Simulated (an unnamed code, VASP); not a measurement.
# Cross-check of ZrN between VASP and the unnamed code, part 2 of 2

One calculation is typed for both programs; each brings its own data sets. How far apart do they land? The cell is generated by rule, not measured, and may not be a known phase. The cell is taken from a series of runs on this material, whose earlier steps may have relaxed, scaled, displaced or heated it; both programs get it as it stands.

VASP 6.6.1 and the unnamed code.

So far: Starting point; VASP: zone-centre phonons, PBEsol.

## Step 3: unnamed code: zone-centre phonons, PBEsol

Level of this step: the unnamed code beside VASP: Kohn-Sham DFT, plane waves, PBEsol (unnamed code).

The unnamed code runs on its PAW soft_1 files.

The same cell, functional, mesh and smearing now go to the unnamed code, which takes its cutoff from its data sets.

Contents of input.yaml:

```yaml
crystal:
  lattice:
    - [4.5527615726, 0.0, 0.0]
    - [0.0, 4.5527615726, 0.0]
    - [0.0, 0.0, 4.5527615726]
  atoms:
    - { symbol: "N", position: [0.5, 0.5, 0.5] }
    - { symbol: "N", position: [0.0, 0.0, 0.5] }
    - { symbol: "N", position: [0.0, 0.5, 0.0] }
    - { symbol: "N", position: [0.5, 0.0, 0.0] }
    - { symbol: Zr, position: [0.0, 0.0, 0.0] }
    - { symbol: Zr, position: [0.5, 0.5, 0.0] }
    - { symbol: Zr, position: [0.5, 0.0, 0.5] }
    - { symbol: Zr, position: [0.0, 0.5, 0.5] }
kpoints:
  mp_grid: { grid: [10, 10, 10] }
hamiltonian:
  xc: pbesol
  pseudopotentials: { kind: paw, paw: { folder: soft_1 }, xc_functional: pbe }
scf:
  occupations: { method: methfessel_paxton, width: 0.2 }
output:
  eigenvalues: true
phonons:
  method: dfpt
```

Run with:

```sh
> dft run input.yaml --threads 8 --pin off --max-ram 16384MiB --backend cpu --events-out ev --progress --plain --runs-dir out
```

Numbers of over 12 decimals in the logs are rounded to 6 here.

Log:

```text
Engine: dft, aarch64-unknown-linux-gnu
Pseudopotentials: kind: paw
Pseudopotential: N, paw, valence charge 5, recommended cutoff 420 eV (normal), soft_1/N.paw
Pseudopotential: Zr, paw, valence charge 12, recommended cutoff 420 eV (normal), soft_1/Zr.paw
Functional definition: PBEsol
  exchange = pbesol_x
  correlation = pbesol_c
Crystal: 8 atoms, lattice volume = 94.368 Å³
Basis set: ecut = 420 eV, 1839 PW (Γ), exchange–correlation on 64×64×64 points (8 copies of the dense FFT grid, shifted against one another)
Bands: 42, of which v1, the nominal top of the filled ones, is band 34 counted from 1 (33 counted from 0)
Symmetry: 192 space group operations
k-points: 126 of 1000 (irreducible under 8 space group operations, time reversal used)
Non-local potential: N, projectors of the file, l = 0: 2, l = 1: 2, l = 2: 1
Non-local potential: Zr, projectors of the file, l = 0: 3, l = 1: 2, l = 2: 2, l = 3: 1
PAW form: soft (Blöchl's): semilocal exchange-correlation on the pseudo side does not see the compensation charge
PAW frozen core: N, regenerated for the run's functional, and the local potential with it (the file was generated under x = pbe(κ = 0.804, μ = 0.219515), c = pbe(β = 0.066725))
PAW frozen core: Zr, regenerated for the run's functional, and the local potential with it (the file was generated under x = pbe(κ = 0.804, μ = 0.219515), c = pbe(β = 0.066725))
PAW one-centre angular grid: N, 110 points (default); XC on 64 Gauss nodes
PAW one-centre angular grid: Zr, 590 points (default); XC on 64 Gauss nodes
Initial density: superposition of atomic densities (chi_scale 0.1, normalization cell, long waves kept (reshape's long-wave potential 0.00 eV rms))
Initial wavefunctions: pseudopotential atomic-orbital guess
Functional: x = pbesol(κ = 0.804, μ = 0.123457), c = pbesol(β = 0.046)
SCF iter   1: F=—  HF=-18044.220895 eV  |F-HF|=—  |Δ(HF+E_count)|=         —  Δρ=3.91e-2  dr2=1.63e0  ethr=3.10e-3  ⟨swp⟩=4.5  Hψ=19082  notcnv=0
preconditioner: auto → Kerker (q_TF=auto, 2.583 Å⁻¹)  [metal: Δε(μ)=0.026 eV  Ē_g=17.422 eV  σ=0.200 eV  W_gap=0.11  n_scr=26 (ndim 8)  ℏωp=29.6 eV  f_vac=0.000  D(μ)=3.20/eV (n_scr^D=26)]
SCF iter   2: F=—  HF=-18043.994259 eV  |F-HF|=—  |Δ(HF+E_count)|=   2.27e-1  S|Δr|=    0.00e0  Δρ=2.39e-2  dr2=2.69e-1  ethr=2.40e-3  ⟨swp⟩=2.0  Hψ=8525  notcnv=0  defer=150
SCF iter   3: F=—  HF=-18043.980384 eV  |F-HF|=—  |Δ(HF+E_count)|=   1.39e-2  S|Δr|=    0.00e0  Δρ=9.30e-3  dr2=5.87e-2  ethr=3.95e-4  ⟨swp⟩=1.0  Hψ=5039  notcnv=0  defer=150
SCF iter   4: F=—  HF=-18043.974068 eV  |F-HF|=—  |Δ(HF+E_count)|=   6.32e-3  S|Δr|=    0.00e0  Δρ=1.11e-3  dr2=7.51e-4  ethr=8.63e-5  ⟨swp⟩=2.1  Hψ=6221  notcnv=0  defer=150
SCF iter   5: F=—  HF=-18043.974203 eV  |F-HF|=—  |Δ(HF+E_count)|=   1.35e-4  S|Δr|=    0.00e0  Δρ=2.15e-4  dr2=3.22e-5  ethr=1.10e-6  ⟨swp⟩=2.6  Hψ=9034  notcnv=0  defer=150
SCF iter   6: F=—  HF=-18043.974199 eV  |F-HF|=—  |Δ(HF+E_count)|=   3.99e-6  S|Δr|=    0.00e0  Δρ=4.46e-5  dr2=2.00e-6  ethr=4.74e-8  ⟨swp⟩=2.0  Hψ=7454  notcnv=0  defer=150
SCF iter   7: F=—  HF=-18043.974199 eV  |F-HF|=—  |Δ(HF+E_count)|=   1.56e-7  S|Δr|=    0.00e0  Δρ=6.87e-6  dr2=4.07e-8  ethr=2.94e-9  ⟨swp⟩=2.3  Hψ=8536  notcnv=0  defer=180
SCF iter   8: F=—  HF=-18043.974199 eV  |F-HF|=—  |Δ(HF+E_count)|=   3.26e-9  S|Δr|=    0.00e0  Δρ=6.55e-7  dr2=1.45e-10  ethr=5.98e-11  ⟨swp⟩=2.1  Hψ=9054  notcnv=0  defer=180
SCF iter   9: F=-18043.974199 eV  HF=-18043.974199 eV  |F-HF|=3.64e-12  |Δ(HF+E_count)|=  7.28e-11  S|Δr|=    0.00e0  Δρ=4.72e-8  dr2=1.10e-12  ethr=1.00e-12  ⟨swp⟩=10.8  Hψ=26896  notcnv=0
SCF 1 converged in 9 iterations: F = -18043.974199 eV  dr2 = 1.10e-12
  greatest PAW one-centre occupation: 0.996 electrons in one spin orbital (limit 2), on the Zr atom at site 7 (counted from 0), in its partial waves of l = 0
DFPT response loops at Γ: preconditioner auto → Kerker (q_TF=auto, 2.583 Å⁻¹) (partly filled bands, converged f_vac=0.000); β = 1.00, the filter's whole step (`scf.mixing.beta` (0.50) is not read by the response loops under this deck's `scf.mixing.preconditioner`; to damp them name `kerker` or `kerker_dos`, under which they read `scf.mixing.beta`, and type it under 1.00, their step now; both keys bind the ground state too); Broyden in place of MSR1
SCF converged after 9 iterations
Stability not checked: this state was not tested for a lower state beside it, because cold or Methfessel-Paxton smearing, or corrected tetrahedra, fill the levels in a way that the test cannot read (fill_not_monotonic; see scf.lower_state_search)
Free energy (F): -18043.974199 eV
Harris-Foulkes:  -18043.974199 eV  (|F-HF|=3.64e-12)
Internal energy: -18043.967691 eV  (E = F + TS)
E sigma→0 (E₀):  -18043.972572 eV
Entropy (-TS):   -0.006508 eV (-0.814 meV/atom)
Fermi energy:    17.941092 eV
Step filling:    the computed levels leave a gap of 0.0000 eV = 0.0 smearing widths at the electron count; against every level under it full and every level over it empty, smearing changes F+E_penalty+E_count by -5.718 meV and its σ→0 estimate by -4.091 meV
--- Per-component energies (eV) ---
  E_band       = -85.459512
  E_kinetic    = 1792.726567
  E_local      = -2302.463376  (includes V_loc(G=0)·N_el)
  E_nonlocal   = 440.691394
  E_hartree    = 743.557889
  E_xc         = -859.972745
  E_vxc        = -1042.503424  (∫ρ·V_xc dr)
  E_paw        = -12130.693580  (= ΣΔE_a)
  E_vpaw       = -461.029767  (= ΣTr[D̂ρ^β])
  E_aug_tail   = 0.003297  (compensation charges beyond the density's cutoff)
  E_ewald      = -5728.592417
  E_core_change = 0.775279  (= ΣΔE_core)
  E_smearing   = -0.006508  (= −TS)
  E_closure    = -0.000000  (closes the sum)
  Σ components = -18043.974199   (vs F -18043.974199, Δ=0.00e0)
--- Band table (eV; the first three rows and the last of 126) ---
  k-point 0: bands = [... 30 lower, 14.7409, 14.7409, 15.2291, 15.2291, 15.2291, 17.4637, 17.4637, 17.4637, ... 4 higher]
  k-point 1: bands = [... 30 lower, 14.7526, 15.1177, 15.1177, 15.2165, 15.2165, 17.3396, 17.6958, 17.6958, ... 4 higher]
  k-point 2: bands = [... 30 lower, 14.6468, 14.8890, 14.8890, 15.9880, 15.9880, 17.0055, 18.2772, 18.2772, ... 4 higher]
  k-point 125: bands = [... 30 lower, 12.0925, 12.0925, 21.0235, 21.0235, 21.0235, 21.0235, 21.0950, 21.0950, ... 4 higher]
--- Phonons (Γ-DFPT): 2 representative perturbations + reference, on 126 of 1000 k-points (Σ response iterations 6) ---
  k mesh reduced under 8 symmetry operations, with k and −k counted as one. Each operation leaves every solved perturbation unchanged. A smaller set is not used because it would not reduce the number of displacements times k-points to solve
  ASR residual: 3.796e-5 → 0.000e0 eV/Å²; symmetrization residual: 2.377e-6 eV/Å²
  ASR residual per site (eV/Å²): 3.80e-5 3.80e-5 3.80e-5 3.80e-5 3.68e-5 3.68e-5 3.68e-5 3.68e-5
  Γ frequencies (cm⁻¹): 0.00 0.00 0.00 203.10 203.10 203.10 203.10 203.10 203.10 238.01 238.01 238.01 470.36 470.36 470.36 489.19 489.19 489.19 489.19 489.19 489.19 497.64 497.64 497.64
  non-analytic LO–TO correction: not included (Born effective charges unavailable; polar crystals: no LO–TO splitting at Γ)
```

The job ended after 40 s (8 threads of Arm Neoverse N1, shared host; peak memory 1.9 GiB).

Reading the cycles: dr2 is the Hartree energy of the density residual (eV), the measure of convergence; HF is the Harris–Foulkes estimate of the energy, which meets the free energy F at convergence.

## Step 4: Comparison

Known differences besides the potentials themselves: the cutoff is 420 eV in the unnamed code and 600 eV in VASP; the unnamed code makes its cores anew for this functional, VASP keeps those of its PBE data sets. Total energies have different zeros and are not compared.

The two programs side by side:

```csv
quantity,unnamed code,VASP,difference
optical mode 1 to 6 (cm⁻¹),203.1,203.7,-0.27 %
optical mode 7 to 9 (cm⁻¹),238.0,238.5,-0.22 %
optical mode 10 to 12 (cm⁻¹),470.4,472.9,-0.54 %
optical mode 13 to 18 (cm⁻¹),489.2,491.7,-0.50 %
optical mode 19 to 21 (cm⁻¹),497.6,500.9,-0.66 %
```

Modes are paired by rising frequency, not by their patterns, so a pair may set unlike modes beside each other; they are those without the splitting of longitudinal modes.

## Step 5: What came out

```json
{
 "r.m.s. difference of the optical zone-centre modes, each program's sorted by frequency (zone-centre phonons, PBEsol)": "2.1 cm⁻¹",
 "difference in optical mode 19 to 21 (zone-centre phonons, PBEsol)": "-0.7 %"
}
```

In words: The r.m.s. difference of the optical zone-centre modes, each program's sorted by frequency is 2.1 cm⁻¹ (zone-centre phonons, PBEsol). Among the rows given in per cent, the largest difference of the zone-centre phonons, PBEsol pair is in optical mode 19 to 21, -0.7 %. Such differences can come from data sets, numerical settings and the points named under the comparisons, not from the functional's error against experiment.

[Lines on the potential files, build, host, timing and source positions are cut from VASP's logs without a mark.]

[Logs are printed without paths, hosts, clocks, repeated set-up lines and the standing remarks that a program may print on its own settings, such as how far it seeks lower states.]

[Hosts, paths, dates, database ids (printed as entryN), source tags and the programs' standing remarks are cut or masked in the printed files.]

[VASP runs that did not converge can be left out without a line of their own.]
